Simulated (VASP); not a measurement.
Input of a VASP 6.6.1 run:

File POSCAR:

```
RaTe
1.0
    0.0000000000      3.6329263902      3.6329263902
    3.6329263902      0.0000000000      3.6329263902
    3.6329263902      3.6329263902      0.0000000000
Ra Te
1 1
Direct
    0.5000000000      0.5000000000      0.5000000000
    0.0000000000      0.0000000000      0.0000000000
```

INCAR.step1

```
  PREC = Accurate
  ENCUT = 520
  ISMEAR = 0
  SIGMA = 0.05
  LREAL = F
  LASPH = T
  NELM = 100
  NBANDS = 15
  GGA = PE
  ALGO = Normal
  EDIFF = 1E-4
  LWAVE = T
  LCHARG = F
```

INCAR.step2

```
  PREC = Accurate
  ENCUT = 520
  EDIFF = 1E-7
  ISMEAR = 0
  SIGMA = 0.05
  LREAL = F
  LASPH = T
  NELM = 100
  ALGO = Normal
  ISIF = 2
  LWAVE = F
  LCHARG = T
  METAGGA = R2SCAN
  LMIXTAU = T
  LELF = T
  LVHAR = T
  NBANDS = 15
  ISTART = 1
```

File KPOINTS:

```
Automatic mesh
0
Gamma
  6 6 6
```

Potentials or basis: VASP PAW PBE potentials, release 64 (Ra_sv, Te).

The run is started by

```sh
$ cat potpaw_PBE.64/Ra_sv/POTCAR potpaw_PBE.64/Te/POTCAR > POTCAR
$ cp INCAR.step1 INCAR
$ mpirun -np 1 vasp_std > vasp.out
$ cp INCAR.step2 INCAR
$ mpirun -np 1 vasp_std > vasp.out
```

(1) What does it give for the band gap on the k mesh?

(2) Estimate the pressure.

Results:

(1) 2.25 eV, indirect (least direct gap 2.47 eV).

(2) 0.0 GPa.

Caveat: the PAW data sets were made with another functional, which shifts forces and pressure a little; spin-orbit coupling is left out, which moves the levels of the heavy elements.

The r2SCAN single point behind this (2 atoms in its input) took 92 s of wall time on one MPI rank of Intel Xeon Platinum 8559C (Emerald Rapids). The host was shared, so the time is rough.
